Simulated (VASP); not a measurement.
Method: PBE GGA, VASP's PBE PAW potentials (set 64) (plane waves; VASP).

The input files of a VASP run:

**POSCAR**
```
SrTe
1
    0.0000000000     3.3558350000     3.3558350000
    3.3558350000     0.0000000000     3.3558350000
    3.3558350000     3.3558350000     0.0000000000
Sr Te
1 1
Direct
 -0.0041240000  -0.0111250000   0.0211890000
  0.5041240000   0.5111250000   0.4788110000
```

**KPOINTS**
```
Automatic mesh
0
gamma
 6 6 6
```

INCAR:
```
# general
SYSTEM   =  SrTe
PREC     =  Accurate
ENCUT    =  300   # plane-wave cut-off (eV)
LREAL    =  .FALSE.   # projection in real space or not
LASPH    =  .TRUE.   # aspherical one-centre terms

# electronic loop
EDIFF    =  1E-6   # SCF stop (eV)
NELM     =  100   # most electronic steps
ALGO     =  Normal   # blocked Davidson
LMAXMIX  =  4

# smearing
ISMEAR   =  0   # Gaussian
SIGMA    =  0.01   # width (eV)

# functional
GGA      =  PE

# ions
ISIF     =  2

# output
LWAVE    =  .FALSE.
LCHARG   =  .FALSE.
```

POTCAR, in this order: Sr_sv Te (PBE.64 set). Program: vasp_std.

Output of the run:

OSZICAR:
```
       N       E                     dE             d eps       ncg     rms          rms(c)
DAV:   1     0.502642897488E+02    0.50264E+02   -0.52011E+03  2728   0.753E+02
DAV:   2    -0.513485129435E+01   -0.55399E+02   -0.52301E+02  3312   0.167E+02
DAV:   3    -0.820828430803E+01   -0.30734E+01   -0.30567E+01  3860   0.354E+01
DAV:   4    -0.833401725132E+01   -0.12573E+00   -0.12565E+00  4004   0.716E+00
DAV:   5    -0.833615828761E+01   -0.21410E-02   -0.21409E-02  3812   0.924E-01    0.150E+01
DAV:   6    -0.822908135033E+01    0.10708E+00   -0.20743E-01  3408   0.256E+00    0.899E+00
DAV:   7    -0.823362985614E+01   -0.45485E-02   -0.22586E-01  3616   0.298E+00    0.985E-01
DAV:   8    -0.823321512633E+01    0.41473E-03   -0.27818E-02  3324   0.833E-01    0.306E-01
DAV:   9    -0.823345946352E+01   -0.24434E-03   -0.94283E-04  3524   0.246E-01    0.103E-01
DAV:  10    -0.823366841995E+01   -0.20896E-03   -0.17770E-04  3312   0.918E-02    0.208E-02
DAV:  11    -0.823369588415E+01   -0.27464E-04   -0.28186E-05  3456   0.357E-02    0.318E-02
DAV:  12    -0.823369686416E+01   -0.98001E-06   -0.24435E-06  3536   0.945E-03
   1 F= -.82336969E+01 E0= -.82336969E+01  d E =-.379511E-17
```

OUTCAR:
```
------------------------ aborting loop because EDIFF is reached ----------------------------------------
  FORCE on cell =-STRESS in cart. coord.  units (eV):
  Direction    XX          YY          ZZ          XY          YZ          ZX
  --------------------------------------------------------------------------------------
  Total        0.1090315      0.2591569      0.2125236     -0.0308065      0.0473127      0.0273635
  in kB        2.3111649      5.4934045      4.5049092     -0.6530123      1.0028967      0.5800296
  external PRESSURE =       4.1031595 kB  Pullay stress =       0.0000000 kB
  volume of cell :       75.58
      direct lattice vectors                 reciprocal lattice vectors
     0.000000000  3.355835000  3.355835000    -0.148994215  0.148994215  0.148994215
     3.355835000  0.000000000  3.355835000     0.148994215 -0.148994215  0.148994215
     3.355835000  3.355835000  0.000000000     0.148994215  0.148994215 -0.148994215
 POSITION                                       TOTAL-FORCE (eV/Angst)
 -----------------------------------------------------------------------------------
      3.38961      3.41310      6.66050        -0.158652     -0.278871      0.246466
      3.32206      3.29857      3.40701         0.158652      0.278871     -0.246466
 -----------------------------------------------------------------------------------
    total drift:                               -0.000215     -0.000058      0.000084
  FREE ENERGIE OF THE ION-ELECTRON SYSTEM (eV)
  ---------------------------------------------------
  free  energy   TOTEN  =        -8.2336968642 eV

  energy  without entropy=       -8.2336968642  energy(sigma->0) =       -8.23369686
```
(Selected blocks of OUTCAR.)

At this cut-off the stress carries a Pulay error, which pulls relaxed volumes low.

The structure comes from a computed database's SrTe entry; how it stands against other phases isn't given here. The cell was not relaxed at this level, atoms are displaced from their ideal sites.
